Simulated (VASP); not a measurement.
# LaGa3Pd2 (P1) in VASP: single point with PBE

Aim: the single point of LaGa3Pd2 with PBE.

Program: VASP 6.6.1. These are calculated values, not measurements. Logs are shortened: lines on timing, memory, paths and dates and some standing lists are left out, and cuts for length are marked.

## (1) The cell of the first run

The typed cell holds 6 atoms: a = 5.505 Å, b = 5.443 Å, c = 4.302 Å, α = 90.34°, β = 88.39°, γ = 120.66°.

## (2) Single point, PBE

The input, INCAR:

```
PREC = Accurate ; ENCUT = 500
EDIFF = 1E-6 ; ISMEAR = -1
SIGMA = 0.0134 ; LREAL = F
LASPH = T ; NELM = 200
ALGO = Normal ; ISIF = 2
LWAVE = F ; LCHARG = F
GGA = PE ; NBANDS = 44
GGA_COMPAT = F ; LMAXMIX = 6
```

The input, KPOINTS:

```
Automatic mesh
0
Gamma
  4 4 4
  0 0.5 0.5
```

The input, POSCAR:

```
LaGa3Pd2
1.0
    5.5048430000     -0.0133080000      0.0771890000
   -2.7639470000      4.6889850000     -0.0158350000
    0.0606270000      0.0206420000      4.3019260000
Ga La Pd
3 1 2
Direct
    0.4603000000      0.9688510000      0.5050210000
    0.5026080000      0.4860880000      0.4900040000
    0.0030320000      0.5041020000      0.4942400000
    0.9990060000      0.9766260000      0.9848270000
    0.3125030000      0.6308090000      0.9989480000
    0.6522800000      0.3310470000      0.0084780000
```

Potentials or basis: VASP PAW PBE potentials, release 64 (Ga_d, La, Pd).

Run with:

```bash
> cat potpaw_PBE.64/Ga_d/POTCAR potpaw_PBE.64/La/POTCAR potpaw_PBE.64/Pd/POTCAR > POTCAR
> mpirun -np 1 vasp_std > vasp.out
```

OUTCAR:

```text
PREC = Accurate
   ENCUT = 500
   EDIFF = 1E-6
   ISMEAR = -1
   LREAL = F
   LASPH = T
   NELM = 200
   ISIF = 2
   GGA = PE

 ion  position               nearest neighbor table
   1  0.460  0.969  0.505-   3 2.50   5 2.64   5 2.70   2 2.71   6 2.71   2 2.75   6 2.77   4 3.24

   2  0.503  0.486  0.490-   6 2.51   5 2.68   6 2.68   5 2.68   1 2.71   3 2.71   1 2.75   3 2.80

   3  0.003  0.504  0.494-   1 2.50   5 2.56   5 2.66   2 2.71   6 2.71   6 2.73   2 2.80
   4  0.999  0.977  0.985-   6 3.03   5 3.07   6 3.10   5 3.14   1 3.24   5 3.25   6 3.33
   5  0.313  0.631  0.999-   3 2.56   1 2.64   3 2.66   2 2.68   2 2.68   1 2.70   6 3.05   4 3.07
                             6 3.13   4 3.14   4 3.25   6 3.28
   6  0.652  0.331  0.008-   2 2.51   2 2.68   3 2.71   1 2.71   3 2.73   1 2.77   4 3.03   5 3.05
                             4 3.10   5 3.13   5 3.28   4 3.33

  LATTYP: Found a triclinic cell.
 ALAT       =     5.5054002306
 B/A-ratio  =     0.9886653836
 C/A-ratio  =     0.7814877256
 COS(alpha) =     0.0059313755
 COS(beta)  =     0.0280974486
 COS(gamma) =     0.5098703785

  Lattice vectors:

 A1 = (  -5.5048430000,   0.0133080000,  -0.0771890000)
 A2 = (  -2.7639470000,   4.6889850000,  -0.0158350000)
 A3 = (  -0.0606270000,  -0.0206420000,  -4.3019260000)

Analysis of symmetry for initial positions (statically):
=====================================================================
 Subroutine PRICEL returns:
 Original cell was already a primitive cell.

 Routine SETGRP: Setting up the symmetry group for a
 triclinic supercell.

 Subroutine GETGRP returns: Found  1 space group operations
 (whereof  1 operations were pure point group operations)
 out of a pool of  2 trial point group operations.

The static configuration has the point symmetry C_1 .

Analysis of symmetry for dynamics (positions and initial velocities):
=====================================================================
 Subroutine PRICEL returns:
 Original cell was already a primitive cell.

 Routine SETGRP: Setting up the symmetry group for a
 triclinic supercell.

 Subroutine GETGRP returns: Found  1 space group operations
 (whereof  1 operations were pure point group operations)
 out of a pool of  2 trial point group operations.

The dynamic configuration has the point symmetry C_1 .

 Subroutine INISYM returns: Found  1 space group operations
 (whereof  1 operations are pure point group operations),
 and found     1 'primitive' translations

----------------------------------------------------------------------------------------

                                     Primitive cell

  volume of cell :     110.8591

  direct lattice vectors                    reciprocal lattice vectors
     5.504843000 -0.013308000  0.077189000     0.181960668  0.107247280 -0.003078976
    -2.763947000  4.688985000 -0.015835000     0.000530794  0.213575164 -0.001032282
     0.060627000  0.020642000  4.301926000    -0.003262947 -0.001138176  0.232505468

  length of vectors
     5.505400231  5.442998631  4.302402705     0.211237174  0.213578318  0.232531148

  position of ions in fractional coordinates (direct lattice)
     0.460300000  0.968851000  0.505021000
     0.502608000  0.486088000  0.490004000
     0.003032000  0.504102000  0.494240000
     0.999006000  0.976626000  0.984827000
     0.312503000  0.630809000  0.998948000
     0.652280000  0.331047000  0.008478000

  ion indices of the primitive-cell ions
   primitive index   ion index
                 1           1
                 2           2
                 3           3
                 4           4
                 5           5
                 6           6

----------------------------------------------------------------------------------------

 KPOINTS: Automatic mesh

Automatic generation of k-mesh.
 Grid dimensions read from file:
 generate k-points for:    4    4    4

 Generating k-lattice:

  Cartesian coordinates                     Fractional coordinates (reciprocal lattice)
     0.045490167  0.026811820 -0.000769744     0.250000000 -0.000000000  0.000000000
     0.000132699  0.053393791 -0.000258070    -0.000000000  0.250000000  0.000000000
    -0.000815737 -0.000284544  0.058126367     0.000000000 -0.000000000  0.250000000

  Length of vectors
     0.052809294  0.053394580  0.058132787

  Shift w.r.t. Gamma in fractional coordinates (k-lattice)
     0.000000000  0.500000000  0.500000000

 Subroutine IBZKPT returns following result:
 ===========================================

 Found     32 irreducible k-points:

 Following reciprocal coordinates:
            Coordinates               Weight
  0.000000  0.125000  0.125000      2.000000
  0.250000  0.125000  0.125000      2.000000
  0.500000  0.125000  0.125000      2.000000
 -0.250000  0.125000  0.125000      2.000000
  0.000000  0.375000  0.125000      2.000000
  0.250000  0.375000  0.125000      2.000000
[... 16 lines left out ...]
  0.500000  0.375000  0.375000      2.000000
 -0.250000  0.375000  0.375000      2.000000
 [... further k-points ...]
   k-points           NKPTS =     32   k-points in BZ     NKDIM =     32   number of bands    NBANDS=     44
   number of dos      NEDOS =    301   number of ions     NIONS =      6
   total plane-waves  NPLWV =  51200
   dimension x,y,z NGX =    40 NGY =   40 NGZ =   32
   dimension x,y,z NGXF=    80 NGYF=   80 NGZF=   64
   ions per type =               3   1   2
   NGX,Y,Z   is equivalent  to a cutoff of  12.08, 12.22, 12.36 a.u.
   NGXF,Y,Z  is equivalent  to a cutoff of  24.16, 24.43, 24.73 a.u.
 SYSTEM =  unknown system
   PREC   = accura    normal or accurate (medium, high low for compatibility)
   ISTART =      0    job   : 0-new  1-cont  2-samecut
   ICHARG =      2    charge: 1-file 2-atom 10-const
   ISPIN  =      1    spin polarized calculation?
   LNONCOLLINEAR =      F non collinear calculations
   LSORBIT =      F    spin-orbit coupling
   LASPH  =      T    aspherical Exc in radial PAW
   ENCUT  =  500.0 eV  36.75 Ry    6.06 a.u.  10.04  9.92  7.84*2*pi/ulx,y,z
   NELM   =    200;   NELMIN=  2; NELMDL= -5     # of ELM steps
   EDIFF  = 0.1E-05   stopping-criterion for ELM
   LREAL  =      F    real-space projection
   EDIFFG = 0.1E-04   stopping-criterion for IOM
   NSW    =      0    number of steps for IOM
   IBRION =     -1    ionic relax: 0-MD 1-quasi-New 2-CG
   NFREE  =      0    steps in history (QN), initial steepest desc. (CG)
   ISIF   =      2    stress and relaxation
   ISYM   =      2    0-nonsym 1-usesym 2-fastsym
   POTIM  = 0.5000    time-step for ionic-motion
   TEBEG  =    0.0;   TEEND  =   0.0 temperature during run
   PSTRESS=    0.0 pullay stress
   NELECT =      70.0000    total number of electrons
   NUPDOWN=      -1.0000    fix difference up-down
   EMIN   =  10.00;   EMAX   =-10.00  energy-range for DOS
   EFERMI =   0.00;   METHOD = LEGACY
   ISMEAR =    -1;   SIGMA  =   0.01  broadening in eV -4-tet -1-fermi 0-gaus
   EFERMI_NEDOS =   21; number of points for ismear=-14 and -15
   IALGO  =     38    algorithm
   IMIX   =      4    mixing-type and parameters
     AMIX     =   0.40;   BMIX     =  1.00
     AMIX_MAG =   1.60;   BMIX_MAG =  1.00
  volume/ion in A,a.u.               =      18.48       124.69
  Fermi-wavevector in a.u.,A,eV,Ry     =   1.404485  2.654092 26.838551  1.972578
  Thomas-Fermi vector in A             =   2.527042
   LORBIT       =      0    0 simple, 1 ext, 2 COOP (PROOUT), +10 PAW based schemes
   GGA     = PE    functional components
   LHFCALC =     F    Hartree Fock is set to
   AEXX    =    0.0000 exact exchange contribution
   IVDW    =     0    specifies the selected vdW correction
   LEPSILON=     F    determine dielectric tensor
   LRPA    =     F    only Hartree local field effects (RPA)
 non-spin polarized calculation
  energy-cutoff  :      500.00
  volume of cell :      110.86
 maximum number of plane-waves:      2829
   NGX = 21   NGY = 19   NGZ = 15

 number of electron      69.9999995 magnetization

 Free energy of the ion-electron system (eV)
  ---------------------------------------------------
  ext. energy  EPLUGINS =         0.00000000
  ---------------------------------------------------
  free energy    TOTEN  =       -28.42708289 eV

  energy without entropy =      -28.42611061  energy(sigma->0) =      -28.42659675

 E-fermi :   8.4846     XC(G=0): -11.6233

 val. band max:        8.4573658746   @ k =   0.2500  -0.3750   0.3750
 cond. band min:       8.5104575211   @ k =  -0.2500  -0.1250   0.3750
 fundamental gap:      0.0530916465
 Fermi energy:         8.4845958498

 k-point     1 :       0.0000    0.1250    0.1250
  band No.  band energies     occupation
      1     -24.0388      2.00000
      2      -7.9155      2.00000
      3      -7.8681      2.00000
      4      -7.7579      2.00000
      5      -6.7727      2.00000
      6      -6.6716      2.00000
[... 36 lines left out ...]
     43      10.8697      0.00000
     44      11.0260      0.00000

 k-point     2 :       0.2500    0.1250    0.1250
  band No.  band energies     occupation
      1     -24.0373      2.00000
      2      -7.9494      2.00000
      3      -7.8791      2.00000
      4      -7.7666      2.00000
      5      -6.6873      2.00000
      6      -6.6313      2.00000
[... 36 lines left out ...]
     43      10.8556      0.00000
     44      10.9528      0.00000

 k-point     3 :       0.5000    0.1250    0.1250
  band No.  band energies     occupation
      1     -24.0368      2.00000
      2      -7.9531      2.00000
      3      -7.8984      2.00000
      4      -7.7698      2.00000
      5      -6.6565      2.00000
      6      -6.6286      2.00000
[... 36 lines left out ...]
     43      10.8564      0.00000
     44      10.9344      0.00000

 k-point     4 :      -0.2500    0.1250    0.1250
  band No.  band energies     occupation
      1     -24.0383      2.00000
      2      -7.9105      2.00000
      3      -7.8983      2.00000
      4      -7.7602      2.00000
      5      -6.7525      2.00000
      6      -6.6648      2.00000
[... 882 lines left out ...]
     43      10.8729      0.00000
     44      10.9164      0.00000

 k-point    23 :       0.5000    0.3750    0.3750
  band No.  band energies     occupation
      1     -24.0278      2.00000
      2      -7.9490      2.00000
      3      -7.9082      2.00000
      4      -7.8711      2.00000
      5      -6.7135      2.00000
      6      -6.5883      2.00000
[... 36 lines left out ...]
     43      10.8370      0.00000
     44      10.8945      0.00000

 k-point    24 :      -0.2500    0.3750    0.3750
  band No.  band energies     occupation
      1     -24.0282      2.00000
      2      -7.9573      2.00000
      3      -7.9117      2.00000
      4      -7.8647      2.00000
      5      -6.7222      2.00000
      6      -6.6241      2.00000
[... 36 lines left out ...]
     43      10.8377      0.00000
     44      10.9269      0.00000

 [... further k-points ...]
[... 5 lines left out ...]
  --------------------------------------------------------------------------------------
  -------------------------------------------------------------------------------------
  Total        2.2158163      2.5073647      1.9408378      0.3988854     -0.1367543     -1.3668303
  in kB       32.0238126     36.2373798     28.0497196      5.7648428     -1.9764245    -19.7539475
  external PRESSURE =      32.1036373 kB  Pullay stress =       0.0000000 kB

 VOLUME and BASIS-vectors are now :
 -----------------------------------------------------------------------------
  energy-cutoff  :      500.00
  volume of cell :      110.86
      direct lattice vectors                 reciprocal lattice vectors
     5.504843000 -0.013308000  0.077189000     0.181960668  0.107247280 -0.003078976
    -2.763947000  4.688985000 -0.015835000     0.000530794  0.213575164 -0.001032282
     0.060627000  0.020642000  4.301926000    -0.003262947 -0.001138176  0.232505468

 POSITION                                       TOTAL-FORCE (eV/Angst)
 -----------------------------------------------------------------------------------
     -0.11336      4.54723      2.19275         0.626170      0.785720     -0.155001
      1.45296      2.28269      2.13906        -0.372457      0.168504      0.423865
     -1.34666      2.37389      2.11844        -0.500332     -0.900115      0.181234
      2.85974      4.58642      4.29830        -0.754534      0.287845      0.301720
      0.03732      2.97432      4.31153         0.341685      0.275959     -0.209051
      2.67622      1.54377      0.08158         0.659468     -0.617914     -0.542766
 -----------------------------------------------------------------------------------
    total drift:                               -0.002016      0.000637     -0.000959

  FREE ENERGIE OF THE ION-ELECTRON SYSTEM (eV)
  ---------------------------------------------------
  free  energy   TOTEN  =       -28.4270828948 eV

  energy  without entropy=      -28.4261106119  energy(sigma->0) =      -28.42659675
```

Run time: 3.5 min. Hardware: 1 thread of Intel Xeon 8481C, shared host; peak memory 0.32 GiB.

What came out:

- Free energy: -28.4271 eV
- Pressure: 3.2 GPa
- Largest force: 1.054 eV/Å
- Band gap on the k mesh: zero (bands 35 and 36 overlap by 1.27 eV)

Forces in eV/Å, atoms in the order of the input:
```
Ga   0.626  0.786 -0.155
Ga  -0.372  0.169  0.424
Ga  -0.500 -0.900  0.181
La  -0.755  0.288  0.302
Pd   0.342  0.276 -0.209
Pd   0.659 -0.618 -0.543
```

Caveat: the k points lie up to 0.37 Å⁻¹ apart, too coarse for converged energies and pressures of a metal; spin-orbit coupling is left out, which moves the levels of the heavy elements; forces of over 1 eV/Å act on the atoms, so gaps and moduli don't describe the material at rest.

The gap in the log of VASP goes by the Fermi energy; the results here count the filled bands.